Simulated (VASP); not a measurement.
All values below come from LDA (Ceperley-Alder, Perdew-Zunger), VASP's LDA PAW potentials (set 64) (plane waves; VASP).

The input files of a VASP run:

File POSCAR:
```
GaSb
1
    0.0000000000     2.6915779810     2.6915779810
    2.6915779810    -0.0000000000     2.6915779810
    2.6915779810     2.6915779810    -0.0000000000
Ga Sb
1 1
Direct
  0.0000000000   0.0000000000   0.0000000000
  0.2500000000   0.2500000000   0.2500000000
```

### INCAR
```
! general
SYSTEM  = GaSb
PREC    = Accurate
ENCUT   = 500
LREAL   = .FALSE.
LASPH   = .TRUE.

! electronic loop
EDIFF   = 1E-6
NELM    = 100
ALGO    = Normal
LMAXMIX = 4

! smearing
ISMEAR  = 1
SIGMA   = 0.1

! ions
IBRION  = 2
NSW     = 40
ISIF    = 3
EDIFFG  = -0.02
PSTRESS = 450

! output
LWAVE   = .FALSE.
LCHARG  = .FALSE.
```

File KPOINTS:
```
kpoints
0
Gamma
  12 12 12
0 0 0
```

POTCAR, in this order: Ga_d Sb (LDA.64 set). Program: vasp_std.

Output of the run:

File OSZICAR:
```
       N       E                     dE             d eps       ncg     rms          rms(c)
DAV:   1     0.815365787827E+02    0.81537E+02   -0.88966E+03  1912   0.191E+03
DAV:   2    -0.149576570808E+01   -0.83032E+02   -0.80592E+02  2027   0.324E+02
DAV:   3    -0.717951927303E+01   -0.56838E+01   -0.56420E+01  2262   0.744E+01
DAV:   4    -0.727669566883E+01   -0.97176E-01   -0.97146E-01  2266   0.108E+01
DAV:   5    -0.727898269329E+01   -0.22870E-02   -0.22870E-02  2323   0.143E+00    0.536E+00
DAV:   6    -0.708438005372E+01    0.19460E+00   -0.12465E-01  2581   0.696E+00    0.327E+00
DAV:   7    -0.700577054779E+01    0.78610E-01   -0.14567E-01  2052   0.340E+00    0.491E-01
DAV:   8    -0.700579033839E+01   -0.19791E-04   -0.87232E-03  2095   0.135E+00    0.254E-01
DAV:   9    -0.700571058895E+01    0.79749E-04   -0.79367E-04  2157   0.259E-01    0.823E-02
DAV:  10    -0.700569273160E+01    0.17857E-04   -0.36093E-05  2230   0.687E-02    0.104E-02
DAV:  11    -0.700569435596E+01   -0.16244E-05   -0.50037E-06  2202   0.189E-02    0.427E-03
DAV:  12    -0.700569426415E+01    0.91807E-07   -0.45908E-07  1181   0.111E-02
   1 F= 0.39478036E+01 E0= 0.39477957E+01  d E =0.394780E+01
       N       E                     dE             d eps       ncg     rms          rms(c)
DAV:   1    -0.696540777523E+01    0.40287E-01   -0.30044E-02  2507   0.388E+00    0.285E-01
DAV:   2    -0.696348182879E+01    0.19259E-02   -0.37151E-03  2397   0.167E+00    0.126E-01
DAV:   3    -0.696303448071E+01    0.44735E-03   -0.36789E-04  2477   0.438E-01    0.329E-02
DAV:   4    -0.696297484875E+01    0.59632E-04   -0.60601E-05  2431   0.118E-01    0.828E-03
DAV:   5    -0.696297255535E+01    0.22934E-05   -0.22498E-06  1914   0.230E-02    0.283E-03
DAV:   6    -0.696297227563E+01    0.27972E-06   -0.50650E-07  1001   0.142E-02
   2 F= 0.39480572E+01 E0= 0.39480414E+01  d E =0.253592E-03
       N       E                     dE             d eps       ncg     rms          rms(c)
DAV:   1    -0.699750173117E+01   -0.34529E-01   -0.18030E-02  2507   0.303E+00    0.219E-01
DAV:   2    -0.699635612258E+01    0.11456E-02   -0.21791E-03  2387   0.125E+00    0.980E-02
DAV:   3    -0.699608673594E+01    0.26939E-03   -0.22948E-04  2482   0.348E-01    0.249E-02
DAV:   4    -0.699605149238E+01    0.35244E-04   -0.36591E-05  2489   0.949E-02    0.645E-03
DAV:   5    -0.699605006332E+01    0.14291E-05   -0.11826E-06  1229   0.192E-02    0.207E-03
DAV:   6    -0.699604989303E+01    0.17029E-06   -0.62162E-07   951   0.150E-02
   3 F= 0.39477876E+01 E0= 0.39477780E+01  d E =-.160048E-04
```

OUTCAR:
```
------------------------ aborting loop because EDIFF is reached ----------------------------------------
  FORCE on cell =-STRESS in cart. coord.  units (eV):
  Direction    XX          YY          ZZ          XY          YZ          ZX
  --------------------------------------------------------------------------------------
  Total       10.9455568     10.9455568     10.9455568     -0.0000000     -0.0000000      0.0000000
  in kB      450.0706978    450.0706978    450.0706978     -0.0000000     -0.0000000      0.0000000
  external PRESSURE =       0.0706978 kB  Pullay stress =     450.0000000 kB
  volume of cell :       38.96
      direct lattice vectors                 reciprocal lattice vectors
     0.000000000  2.690786474  2.690786474    -0.185819278  0.185819278  0.185819278
     2.690786474  0.000000000  2.690786474     0.185819278 -0.185819278  0.185819278
     2.690786474  2.690786474  0.000000000     0.185819278  0.185819278 -0.185819278
  FREE ENERGIE OF THE ION-ELECTRON SYSTEM (eV)
  ---------------------------------------------------
  free  energy   TOTEN  =        -6.9960498930 eV

  energy  without entropy=       -6.9960787223  energy(sigma->0) =       -6.99605950
  enthalpy is  TOTEN    =         3.9477875845 eV   P V=       10.9438374775

 reached required accuracy - stopping structural energy minimisation
```
(Selected blocks of OUTCAR.)

**CONTCAR**
```
GaSb
   1.00000000000000
     0.0000000000000000    2.6907864742376995    2.6907864742376995
     2.6907864742376995    0.0000000000000000    2.6907864742376995
     2.6907864742376995    2.6907864742376995    0.0000000000000000
  Ga              Sb
     1     1
Direct
     0.0000000000000000    0.0000000000000000    0.0000000000000000
     0.2500000000000000    0.2500000000000000    0.2500000000000000
```

The compound is GaSb in the zinc blende structure. This run relaxes it under an external pressure of 45 GPa. Real GaSb leaves zinc blende for denser metallic phases at far lower pressure, so the compressed cell is hypothetical. Symmetry was kept, so distortions that lower it aren't found.
